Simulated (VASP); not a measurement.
# LuBi (Fm-3m) in VASP: further runs

One crystal, LuBi, is run at these levels: r2SCAN, HSE06; tasks: single point.

Everything below comes from runs of VASP 6.6.1. Logs are shortened: lines on timing, memory, paths and dates and some standing lists are left out, and cuts for length are marked.

### 1 Starting point

It takes space group Fm-3m (No. 225, cubic). Conventional cell: a = 6.204 Å, b = 6.204 Å, c = 6.204 Å, α = 90.00°, β = 90.00°, γ = 90.00°. Around Lu (site symmetry m-3m) lie 6 Bi at 3.10 Å. Bi (site symmetry m-3m) is surrounded by 6 Lu at 3.10 Å.

The cell was built by a generator and needn't be a form met in nature.

### 2 Single point, r2SCAN

Contents of POSCAR:

```
LuBi
1.0
    0.0000000000      3.1018917123      3.1018917123
    3.1018917123      0.0000000000      3.1018917123
    3.1018917123      3.1018917123      0.0000000000
Lu Bi
1 1
Direct
    0.0000000000      0.0000000000      0.0000000000
    0.5000000000      0.5000000000      0.5000000000
```

Contents of INCAR.step1:

```
SYSTEM = LuBi
PREC = Accurate
ENCUT = 520
ISMEAR = -1
SIGMA = 0.02
LREAL = .FALSE.
LASPH = .TRUE.
NELM = 100
NBANDS = 27
GGA = PE
ALGO = Normal
EDIFF = 1E-4
LWAVE = .TRUE.
LCHARG = .FALSE.
```

Contents of INCAR.step2:

```
SYSTEM = LuBi
PREC = Accurate
ENCUT = 520
EDIFF = 1E-6
ISMEAR = -1
SIGMA = 0.02
LREAL = .FALSE.
LASPH = .TRUE.
NELM = 100
ALGO = Normal
ISIF = 2
LWAVE = .FALSE.
LCHARG = .FALSE.
METAGGA = R2SCAN
LMIXTAU = .TRUE.
NBANDS = 27
ISTART = 1
```

Contents of KPOINTS:

```
Automatic mesh
0
G
  6 6 6
  0 0 0
```

Potentials or basis: VASP PAW PBE potentials, release 64 (Lu, Bi_d).

Started as:

```console
cat potpaw_PBE.64/Lu/POTCAR potpaw_PBE.64/Bi_d/POTCAR > POTCAR
cp INCAR.step1 INCAR
mpirun -np 1 vasp_std > vasp.out
cp INCAR.step2 INCAR
mpirun -np 1 vasp_std > vasp.out
```

OUTCAR:

```text
SYSTEM = LuBi
   PREC = Accurate
   ENCUT = 520
   EDIFF = 1E-6
   ISMEAR = -1
   LREAL = .FALSE.
   LASPH = .TRUE.
   NELM = 100
   ISIF = 2
   METAGGA = R2SCAN
   ISTART = 1

 ion  position               nearest neighbor table
   1  0.000  0.000  0.000-   2 3.10   2 3.10   2 3.10   2 3.10   2 3.10   2 3.10
   2  0.500  0.500  0.500-   1 3.10   1 3.10   1 3.10   1 3.10   1 3.10   1 3.10

  LATTYP: Found a face centered cubic cell.
 ALAT       =     6.2037834246

  Lattice vectors:

 A1 = (   0.0000000000,   3.1018917123,   3.1018917123)
 A2 = (   3.1018917123,   0.0000000000,   3.1018917123)
 A3 = (   3.1018917123,   3.1018917123,   0.0000000000)

Analysis of symmetry for initial positions (statically):
=====================================================================
 Subroutine PRICEL returns:
 Original cell was already a primitive cell.

 Routine SETGRP: Setting up the symmetry group for a
 face centered cubic supercell.

 Subroutine GETGRP returns: Found 48 space group operations
 (whereof 48 operations were pure point group operations)
 out of a pool of 48 trial point group operations.

The static configuration has the point symmetry O_h .

Analysis of symmetry for dynamics (positions and initial velocities):
=====================================================================
 Subroutine PRICEL returns:
 Original cell was already a primitive cell.

 Routine SETGRP: Setting up the symmetry group for a
 face centered cubic supercell.

 Subroutine GETGRP returns: Found 48 space group operations
 (whereof 48 operations were pure point group operations)
 out of a pool of 48 trial point group operations.

The dynamic configuration has the point symmetry O_h .

 Subroutine INISYM returns: Found 48 space group operations
 (whereof 48 operations are pure point group operations),
 and found     1 'primitive' translations

----------------------------------------------------------------------------------------

                                     Primitive cell

  volume of cell :      59.6911

  direct lattice vectors                    reciprocal lattice vectors
     0.000000000  3.101891712  3.101891712    -0.161191958  0.161191958  0.161191958
     3.101891712  0.000000000  3.101891712     0.161191958 -0.161191958  0.161191958
     3.101891712  3.101891712  0.000000000     0.161191958  0.161191958 -0.161191958

  length of vectors
[... 68 lines left out ...]
   LNONCOLLINEAR =      F non collinear calculations
   LSORBIT =      F    spin-orbit coupling
   LASPH  =      T    aspherical Exc in radial PAW
   ENCUT  =  520.0 eV  38.22 Ry    6.18 a.u.   8.16  8.16  8.16*2*pi/ulx,y,z
   NELM   =    100;   NELMIN=  2; NELMDL=  0     # of ELM steps
   EDIFF  = 0.1E-05   stopping-criterion for ELM
   LREAL  =      F    real-space projection
   EDIFFG = 0.1E-04   stopping-criterion for IOM
   NSW    =      0    number of steps for IOM
   IBRION =     -1    ionic relax: 0-MD 1-quasi-New 2-CG
   NFREE  =      0    steps in history (QN), initial steepest desc. (CG)
   ISIF   =      2    stress and relaxation
   ISYM   =      2    0-nonsym 1-usesym 2-fastsym
   POTIM  = 0.5000    time-step for ionic-motion
   TEBEG  =    0.0;   TEEND  =   0.0 temperature during run
   PSTRESS=    0.0 pullay stress
   NELECT =      40.0000    total number of electrons
   NUPDOWN=      -1.0000    fix difference up-down
   EMIN   =  10.00;   EMAX   =-10.00  energy-range for DOS
   EFERMI =   0.00;   METHOD = LEGACY
   ISMEAR =    -1;   SIGMA  =   0.02  broadening in eV -4-tet -1-fermi 0-gaus
   EFERMI_NEDOS =   21; number of points for ismear=-14 and -15
   IALGO  =     38    algorithm
   IMIX   =      4    mixing-type and parameters
     AMIX     =   0.40;   BMIX     =  1.00
     AMIX_MAG =   1.60;   BMIX_MAG =  1.00
  volume/ion in A,a.u.               =      29.85       201.41
  Fermi-wavevector in a.u.,A,eV,Ry     =   1.432600  2.707221 27.923808  2.052342
  Thomas-Fermi vector in A             =   2.552210
   LORBIT       =      0    0 simple, 1 ext, 2 COOP (PROOUT), +10 PAW based schemes
   METAGGA = R2SCAN    functional components
   LHFCALC =     F    Hartree Fock is set to
   AEXX    =    0.0000 exact exchange contribution
   IVDW    =     0    specifies the selected vdW correction
   LEPSILON=     F    determine dielectric tensor
   LRPA    =     F    only Hartree local field effects (RPA)
 non-spin polarized calculation
  energy-cutoff  :      520.00
  volume of cell :       59.69
 maximum number of plane-waves:      1639
 NGX is ok and might be reduce to    36
   NGX = 17   NGY = 17   NGZ = 17

 number of electron      40.0000003 magnetization

 Free energy of the ion-electron system (eV)
  ---------------------------------------------------
  ext. energy  EPLUGINS =         0.00000000
  ---------------------------------------------------
  free energy    TOTEN  =       -98.42339846 eV

  energy without entropy =      -98.42339059  energy(sigma->0) =      -98.42339453

 E-fermi :   5.0903     XC(G=0): -11.1448

 val. band max:        4.9486327012   @ k =   0.5000   0.5000   0.0000
 cond. band min:       5.2458679226   @ k =   0.3333   0.3333   0.0000
 fundamental gap:      0.2972352215
 Fermi energy:         5.0903355515

 k-point     1 :       0.0000    0.0000    0.0000
  band No.  band energies     occupation
      1     -53.6239      2.00000
      2     -23.6095      2.00000
      3     -23.6095      2.00000
      4     -23.6095      2.00000
      5     -17.5696      2.00000
      6     -17.5696      2.00000
[... 469 lines left out ...]
     26      10.8656      0.00000
     27      14.7004      0.00000

------------------------ aborting loop because EDIFF is reached ----------------------------------------

  FORCE on cell =-STRESS in cart. coord.  units (eV):
  Direction    XX          YY          ZZ          XY          YZ          ZX
  --------------------------------------------------------------------------------------
  -------------------------------------------------------------------------------------
  Total        0.0522629      0.0522629      0.0522629      0.0000000      0.0000000      0.0000000
  in kB        1.4027959      1.4027959      1.4027959      0.0000000      0.0000000      0.0000000
  external PRESSURE =       1.4027959 kB  Pullay stress =       0.0000000 kB

 VOLUME and BASIS-vectors are now :
 -----------------------------------------------------------------------------
  energy-cutoff  :      520.00
  volume of cell :       59.69
      direct lattice vectors                 reciprocal lattice vectors
     0.000000000  3.101891712  3.101891712    -0.161191958  0.161191958  0.161191958
     3.101891712  0.000000000  3.101891712     0.161191958 -0.161191958  0.161191958
     3.101891712  3.101891712  0.000000000     0.161191958  0.161191958 -0.161191958

 POSITION                                       TOTAL-FORCE (eV/Angst)
 -----------------------------------------------------------------------------------
      0.00000      0.00000      0.00000         0.000000      0.000000      0.000000
      3.10189      3.10189      3.10189         0.000000      0.000000     -0.000000
 -----------------------------------------------------------------------------------
    total drift:                                0.000000      0.000000      0.000000

  FREE ENERGIE OF THE ION-ELECTRON SYSTEM (eV)
  ---------------------------------------------------
  free  energy   TOTEN  =       -98.4233984566 eV

  energy  without entropy=      -98.4233905942  energy(sigma->0) =      -98.42339453
```

It took 1.9 min on 1 thread of Intel Xeon Platinum 8488C (Sapphire Rapids), shared host; peak memory 0.23 GiB.

What came out:

| Item | Value |
| --- | --- |
| Free energy | -98.4234 eV |
| Pressure | 0.1 GPa |
| Band gap on the k mesh | none (metal or under the smearing width) |

Levels at points of the mesh, in eV from the Fermi level:
| k point | band 18 | band 19 | band 20 | band 21 | band 22 | band 23 |
| --- | --- | --- | --- | --- | --- | --- |
| (0.00, 0.00, 0.00) | 0.82 | 0.82 | 0.82 | 1.43 | 1.43 | 1.43 |
| (0.50, 0.00, 0.00) | -5.01 | -1.93 | -1.93 | 3.11 | 3.18 | 3.18 |
| (0.50, 0.50, 0.00) | -3.56 | -1.08 | -1.08 | -0.14 | 1.87 | 2.98 |

Caveat: the PAW data sets were made with another functional, which shifts forces and pressure a little; spin-orbit coupling is left out, which moves the levels of the heavy elements.

### 3 Single point, HSE06

POSCAR is that of step 2.

Contents of INCAR.step1:

```
PREC = Accurate
ENCUT = 520
EDIFF = 1E-5
ISMEAR = -1
SIGMA = 0.02
LREAL = F
LASPH = T
NELM = 100
ALGO = Normal
ISIF = 2
LWAVE = T
LCHARG = F
NBANDS = 27
GGA = PE
```

Contents of INCAR.step2:

```
PREC = Accurate
ENCUT = 520
EDIFF = 1E-6
ISMEAR = -1
SIGMA = 0.02
LREAL = F
LASPH = T
NELM = 100
ALGO = Normal
ISIF = 2
LWAVE = F
LCHARG = F
GGA = PE
LHFCALC = T
HFSCREEN = 0.2079
PRECFOCK = Normal
NBANDS = 27
ISTART = 1
```

Contents of KPOINTS:

```
Automatic mesh
0
Gamma
  4 4 4
```

Potentials or basis: VASP PAW PBE potentials, release 64 (Lu, Bi_d).

Started as:

```console
cat potpaw_PBE.64/Lu/POTCAR potpaw_PBE.64/Bi_d/POTCAR > POTCAR
cp INCAR.step1 INCAR
mpirun -np 1 vasp_std > vasp.out
cp INCAR.step2 INCAR
mpirun -np 1 vasp_std > vasp.out
```

Run time: 66 min. Hardware: 1 thread of Intel Xeon Platinum 8488C (Sapphire Rapids), shared host; peak memory 0.33 GiB.

It converged, with:

```
Free energy            : -11.3696 eV
Pressure               : 0.3 GPa
Band gap on the k mesh : none (metal or under the smearing width)
```

Levels at points of the mesh, in eV from the Fermi level:
| k point | band 16 | band 17 | band 18 | band 19 | band 20 | band 21 | band 22 | band 23 | band 24 | band 25 |
| --- | --- | --- | --- | --- | --- | --- | --- | --- | --- | --- |
| (0.00, 0.00, 0.00) | -8.92 | -8.92 | 0.62 | 0.62 | 0.62 | 1.46 | 1.46 | 1.46 | 2.21 | 2.21 |
| (0.50, 0.00, 0.00) | -8.92 | -8.89 | -5.73 | -2.31 | -2.31 | 3.08 | 3.23 | 3.43 | 3.43 | 6.25 |
| (0.50, 0.50, 0.00) | -8.93 | -8.92 | -4.17 | -1.46 | -1.46 | -0.36 | 1.64 | 3.18 | 4.26 | 4.26 |

Caveat: the k mesh is coarse (spacing up to 0.44 Å⁻¹), so the values aren't converged, least of all with exact exchange; the PAW data sets were made with another functional, which shifts forces and pressure a little; spin-orbit coupling is left out, which moves the levels of the heavy elements.
